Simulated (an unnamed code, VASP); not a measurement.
# Zr8C7N (random rock-salt alloy of ZrC and ZrN) in two plane-wave programs, part 2 of 3

Aim: how closely do two programs agree when they are given the same cell, functional and k mesh? Of the first pair: The structure shown is the start of the unnamed-code relaxation below; VASP solves that cell, so the two are compared at the walk's first step.

VASP 6.6.1 and the unnamed code.

So far. Step 3 (VASP: single point, PBE, start cell, pair 1): The run ends at a pressure of 2.19 GPa, with forces up to 1.1 eV/Å.

**6. VASP: single point, PBE, relaxed atoms in a fixed cell, pair 2**

Level of this step: PBE; plane waves and PAW (Zr_sv, N, C) (VASP).

The same cell, functional, mesh and smearing now go to VASP, with its own data sets.

File INCAR:

```
SYSTEM = Zr8C7N
PREC = Accurate
ENCUT = 520
EDIFF = 1E-06
NELM = 120
ISMEAR = 0
SIGMA = 0.05
LREAL = Auto
ALGO = Normal
GGA = PE
NBANDS = 304
LASPH = .TRUE.
LORBIT = 11
LWAVE = .FALSE.
LCHARG = .FALSE.
ISIF = 2
GGA_COMPAT = .FALSE.
KPAR = 8
```

File POSCAR:

```
Zr8C7N
1.0
    9.3658000000      0.0000000000      0.0000000000
    0.0000000000      9.3658000000      0.0000000000
    0.0000000000      0.0000000000      9.3658000000
Zr N C
32 4 28
Direct
    0.0001100000      0.0008300000      0.9998800000
    0.0006000000      0.2502700000      0.2503300000
    0.2509900000      0.0006600000      0.2505900000
    0.2502800000      0.2500900000      0.0003800000
    0.0004600000      0.0001500000      0.5003300000
    0.0003600000      0.2503700000      0.7499800000
    0.2503500000      0.0004500000      0.7495600000
    0.2505400000      0.2501400000      0.4999500000
    0.0003500000      0.5000600000      0.0001000000
    0.0000000000      0.7497700000      0.2506700000
    0.2507600000      0.4999500000      0.2504300000
    0.2511500000      0.7492800000      0.9995700000
    0.0004400000      0.5000100000      0.5003800000
    0.0003100000      0.7499900000      0.7500500000
    0.2508200000      0.4999400000      0.7501100000
    0.2504100000      0.7499300000      0.5000300000
    0.5011900000      0.0002900000      0.0003600000
    0.5008100000      0.2502000000      0.2504100000
    0.7504500000      0.0003500000      0.2504400000
    0.7508200000      0.2503800000      0.0004300000
    0.5007300000      0.0003700000      0.5003200000
    0.5008600000      0.2503800000      0.7499400000
    0.7504500000      0.0006100000      0.7500400000
    0.7507800000      0.2504000000      0.5000700000
    0.5007000000      0.4998300000      0.0000200000
    0.5006800000      0.7498100000      0.2503700000
    0.7504900000      0.5000500000      0.2505500000
    0.7507800000      0.7500000000      0.0004500000
    0.5008400000      0.4998900000      0.5004600000
    0.5008600000      0.7498000000      0.7499000000
    0.7503400000      0.5000200000      0.7501200000
    0.7506700000      0.7499600000      0.5001200000
    0.2505800000      0.9986500000      0.0001800000
    0.2500500000      0.7505900000      0.2487000000
    0.0019600000      0.7509800000      0.0008400000
    0.4999600000      0.0002000000      0.7510200000
    0.2505800000      0.2491900000      0.2495400000
    0.0018500000      0.9987600000      0.2489500000
    0.0013800000      0.2496300000      0.0001600000
    0.2510700000      0.9995400000      0.5001600000
    0.2511000000      0.2490000000      0.7507200000
    0.0012700000      0.9995000000      0.7516300000
    0.0007300000      0.2502000000      0.5002300000
    0.2501500000      0.5015100000      0.0006800000
    0.0014000000      0.5013600000      0.2495600000
    0.2506800000      0.5008700000      0.4995900000
    0.2507100000      0.7514800000      0.7515500000
    0.0007700000      0.5009800000      0.7508200000
    0.0013200000      0.7503700000      0.4996700000
    0.7505200000      0.9994800000      0.9996200000
    0.7505800000      0.2500100000      0.2501500000
    0.4991600000      0.9993300000      0.2495000000
    0.5000800000      0.2490300000      0.9996900000
    0.7501100000      0.0001500000      0.5006500000
    0.7500300000      0.2494500000      0.7501500000
    0.5005900000      0.2496200000      0.5007600000
    0.7512000000      0.5005800000      0.0001500000
    0.7512400000      0.7502300000      0.2493700000
    0.5000400000      0.5006100000      0.2500400000
    0.4992700000      0.7514800000      0.0002300000
    0.7505900000      0.5002300000      0.5000000000
    0.7505700000      0.7508000000      0.7507100000
    0.5006800000      0.5003000000      0.7501500000
    0.5001800000      0.7509600000      0.5002100000
```

File KPOINTS:

```
Automatic mesh
0
Gamma
2 2 2
0 0 0
```

Potentials, in the order of the species: Zr_sv, N and C (PBE family, release 64).

Launch:

```bash
$ mpirun -np 8 vasp_std
```

The log of the run:

```text
[banner, memory and clock lines left out]
running    8 mpi-ranks, on    1 nodes
[...]
[... a notice as in an earlier step ...]

 LDA part: xc-table for (Slater+PW92), standard interpolation
 POSCAR, INCAR and KPOINTS ok, starting setup
[...]
entering main loop
       N       E                     dE             d eps       ncg     rms          rms(c)
DAV:   1     0.541900746777E+04    0.54190E+04   -0.27263E+05  4864   0.173E+03
DAV:   2    -0.101141606268E+03   -0.55201E+04   -0.53328E+04  5456   0.510E+02
DAV:   3    -0.693064078245E+03   -0.59192E+03   -0.57965E+03  6944   0.135E+02
DAV:   4    -0.739518970306E+03   -0.46455E+02   -0.46363E+02  7096   0.322E+01
[...]
DAV:  15    -0.628643336625E+03    0.29773E-05   -0.19733E-06  3376   0.351E-03    0.504E-03
DAV:  16    -0.628643334803E+03    0.18223E-05   -0.10470E-06  3080   0.186E-03    0.182E-03
DAV:  17    -0.628643334437E+03    0.36530E-06   -0.34541E-07  3032   0.131E-03
   1 F= -.62864333E+03 E0= -.62863862E+03  d E =-.943171E-02
```

From OUTCAR (step 6):

```text
  Total       10.2522720      9.6354819     10.2765155     -0.0244179      0.0312731     -0.0041759
  in kB       19.9938332     18.7909780     20.0411125     -0.0476194      0.0609884     -0.0081438
  external PRESSURE =      19.6086413 kB  Pullay stress =       0.0000000 kB

 POSITION                                       TOTAL-FORCE (eV/Angst)
 -----------------------------------------------------------------------------------
      0.00103      0.00777      9.36468        -0.000045     -0.006686      0.001920
      0.00562      2.34398      2.34454        -0.011821      0.015455      0.003067
      2.35072      0.00618      2.34698        -0.015409     -0.001503      0.002299
      2.34407      2.34229      0.00356         0.011422      0.007729      0.007839
      0.00431      0.00140      4.68599        -0.005637      0.019225      0.010293
      0.00337      2.34492      7.02416        -0.006283     -0.003882      0.003623
      2.34473      0.00421      7.02023         0.002772     -0.009998      0.023678
      2.34651      2.34276      4.68243        -0.008926      0.027409      0.001574
      0.00328      4.68346      0.00094         0.016230      0.000353     -0.009553
      0.00000      7.02220      2.34773         0.010106      0.003697      0.006912
      2.34857      4.68243      2.34548         0.006864      0.005925     -0.007517
      2.35222      7.01761      9.36177         0.004679     -0.002194      0.004214
      0.00412      4.68299      4.68646        -0.007570      0.010600      0.000323
      0.00290      7.02426      7.02482         0.011688      0.002450     -0.006304
[...]
-----------------------------------------------------------------------------------
    total drift:                                0.015184     -0.006591     -0.005346

  FREE ENERGIE OF THE ION-ELECTRON SYSTEM (eV)
  ---------------------------------------------------
  free  energy   TOTEN  =      -628.6433344373 eV

  energy  without entropy=     -628.6339027233  energy(sigma->0) =     -628.63861858

[... 1 part as in an earlier step ...]
```

The run ends at a pressure of 1.96 GPa, with forces up to 0.033 eV/Å.

**7. Differences**

The largest component of a force difference here is 11 meV/Å.

**8. The unnamed code: single point, PBE, pair 3**

With cell and atoms fixed, the geometry can't cause a difference; cores, projectors, grids and the points listed under the comparison can. The cell compared in this pair holds 788.69 Å³, against 821.55 Å³ for the pair before.

The cell is taken from a series of runs on this material, whose earlier steps may have relaxed, scaled, displaced or heated it; both programs get it as it stands.

File input.yaml:

```yaml
crystal:
  lattice:
    - [9.239219618305727, 0.0, 0.0]
    - [0.0, 9.239219618305727, 0.0]
    - [0.0, 0.0, 9.239219618305727]
  atoms:
    - { symbol: Zr, position: [0.00011263306797717982, 1.0008302799912554, 0.999879983799556] }
    - { symbol: "N", position: [0.25057968045423584, 0.9986514323854594, 1.0001846905661125] }
    - { symbol: Zr, position: [1.0005974614335646, 0.250270056398585, 0.2503256206141157] }
    - { symbol: C, position: [0.250584136388499, 0.24918992320429917, 0.24953698144109718] }
    - { symbol: Zr, position: [0.25099443862161563, 0.0006641264638504363, 0.25058760771468747] }
    - { symbol: C, position: [0.0018474153883554568, 0.9987565442281534, 0.2489458253653532] }
    - { symbol: Zr, position: [0.2502815140543405, 0.2500938100234733, 1.0003765745515707] }
    - { symbol: C, position: [1.0013772032302226, 0.24963043490185066, 0.00016300537498134093] }
    - { symbol: Zr, position: [0.00046136704731018297, 1.0001535230957954, 0.5003265498562743] }
    - { symbol: C, position: [0.2510715134545879, -0.00045517802815712695, 0.5001563344527918] }
    - { symbol: Zr, position: [0.0003564447533049894, 0.25036568142936183, 0.7499824264590459] }
    - { symbol: C, position: [0.25110171518807467, 0.24899743482266037, 0.7507194968342593] }
    - { symbol: Zr, position: [0.25035192396006484, 1.000446358888808, 0.7495648616924319] }
    - { symbol: C, position: [0.0012719626877117278, -0.0005021998073051934, 0.7516266874906995] }
    - { symbol: Zr, position: [0.2505408344660026, 0.2501393464686212, 0.49994965017982546] }
    - { symbol: C, position: [1.000731441103515, 0.2501964606386271, 0.5002276537264944] }
    - { symbol: Zr, position: [1.0003498640925752, 0.5000602756821046, 1.0001041847629024] }
    - { symbol: C, position: [0.2501469431626295, 0.5015078751634914, 1.0006795321047233] }
    - { symbol: Zr, position: [4.212268740461134e-06, 0.7497653732287661, 0.2506713109149632] }
    - { symbol: "N", position: [0.25004770056717823, 0.7505902307544442, 0.24870305325294215] }
    - { symbol: Zr, position: [0.2507638337672031, 0.49995353673215276, 0.2504315260392769] }
    - { symbol: C, position: [0.0014029054636470802, 0.5013553696425893, 0.24955931995354613] }
    - { symbol: Zr, position: [0.2511545203025521, 0.7492763677274091, -0.0004274811378651817] }
    - { symbol: "N", position: [0.0019603500660604067, 0.7509753740694655, 0.0008421973920965262] }
    - { symbol: Zr, position: [0.00044073695858611576, 0.5000087793956167, 0.5003780154451503] }
    - { symbol: C, position: [0.25067945698259775, 0.5008691485800226, 0.49959212428984345] }
    - { symbol: Zr, position: [0.00031158787741166475, 0.7499871836578387, 0.7500508137679353] }
    - { symbol: C, position: [0.25070590922781255, 0.7514793567387092, 0.7515509237935684] }
    - { symbol: Zr, position: [0.25081678107210265, 0.49994154117159456, 0.7501069121817693] }
    - { symbol: C, position: [1.0007723464539926, 0.5009766419527354, 0.7508164872560327] }
    - { symbol: Zr, position: [0.25041134602940573, 0.7499261656793044, 0.5000252993530283] }
    - { symbol: C, position: [1.0013155230255997, 0.7503687560180098, 0.4996733896651291] }
    - { symbol: Zr, position: [0.5011855549983231, 0.00028859532261063097, 1.000356753125386] }
    - { symbol: C, position: [0.7505201482953817, 0.999483992801097, -0.00038495646939778154] }
    - { symbol: Zr, position: [0.5008087435214968, 0.2501989667771197, 0.2504076159282903] }
    - { symbol: C, position: [0.7505809968529423, 0.2500132083452425, 0.2501548486323506] }
    - { symbol: Zr, position: [0.7504529926161777, 0.0003532075951400021, 0.2504376638281397] }
    - { symbol: C, position: [0.4991550488149595, 0.9993305570109523, 0.24950163419324503] }
    - { symbol: Zr, position: [0.7508226900834742, 0.25037989303938424, 0.0004295151323156065] }
    - { symbol: C, position: [0.5000822169546062, 0.2490287141378778, 0.999686860956786] }
    - { symbol: Zr, position: [0.5007314899621296, 0.00036502919675868015, 0.5003223930908931] }
    - { symbol: C, position: [0.7501071503299952, 0.00014609880722471478, 0.5006489831324932] }
    - { symbol: Zr, position: [0.5008560021433419, 0.250380779516684, 0.7499368556822983] }
    - { symbol: C, position: [0.7500318752293049, 0.24945115567324008, 0.7501543126010123] }
    - { symbol: Zr, position: [0.750450952651669, 0.0006138286527240887, 0.7500384386304993] }
    - { symbol: "N", position: [0.49995731205708394, 0.00020299938820715445, 0.7510206983499398] }
    - { symbol: Zr, position: [0.7507844708219094, 0.25040309307505304, 0.5000662347994673] }
    - { symbol: C, position: [0.5005864347401533, 0.2496189559400154, 0.5007635056798623] }
    - { symbol: Zr, position: [0.5007016733866742, 0.4998251401940476, 1.0000152935386204] }
    - { symbol: C, position: [0.7512000889357383, 0.5005842987328418, 1.0001534681604116] }
    - { symbol: Zr, position: [0.5006793860021735, 0.7498117305031579, 0.25037064803605913] }
    - { symbol: C, position: [0.7512423866598297, 0.7502311445236254, 0.24937088728354806] }
    - { symbol: Zr, position: [0.7504881580537762, 0.5000450180235259, 0.25054754650968697] }
    - { symbol: C, position: [0.5000437178809997, 0.5006105998935654, 0.25004413923533675] }
    - { symbol: Zr, position: [0.7507828255264049, 0.7499974751990293, 0.00044882140936471266] }
    - { symbol: C, position: [0.49926581579039153, 0.751480828321939, 1.000229115773926] }
    - { symbol: Zr, position: [0.5008406868050834, 0.49988576125498496, 0.5004552167062435] }
    - { symbol: C, position: [0.7505945852578958, 0.500233344188727, 0.5000045323323753] }
    - { symbol: Zr, position: [0.5008563184019067, 0.7498025989355509, 0.7498976237781576] }
    - { symbol: C, position: [0.7505728360956312, 0.7507963757240983, 0.7507093266523008] }
    - { symbol: Zr, position: [0.7503431892459894, 0.5000181832132569, 0.7501180963007897] }
    - { symbol: C, position: [0.5006771210841726, 0.5003012051370263, 0.7501519059574004] }
    - { symbol: Zr, position: [0.7506694527352372, 0.7499640293107424, 0.5001249698430963] }
    - { symbol: C, position: [0.5001761262223849, 0.7509550012056244, 0.5002135786555496] }
kpoints:
  mp_grid:
    grid: [2, 2, 2]
hamiltonian:
  xc: pbe
  pseudopotentials:
    kind: paw
    xc_functional: pbe
    paw:
      folder: "./paw"
scf:
  occupations:
    method: gaussian
    width: 0.05
output:
  forces: true
  stress: true
  eigenvalues: true
```

Launch:

```bash
$ python scan.py
```

This run, without the script's others, took 54 s on 4 threads of Arm Neoverse V2, shared host.

[end of part 2 of 3]

[Lines on the potential files, build, host, timing and source positions are cut from VASP's logs without a mark.]

[Logs are printed without paths, hosts, clocks, repeated set-up lines and the standing remarks that a program may print on its own settings, such as how far it seeks lower states.]

[Hosts, paths, dates, database ids (printed as entryN), source tags and the programs' standing remarks are cut or masked in the printed files.]

[VASP runs that did not converge can be left out without a line of their own.]
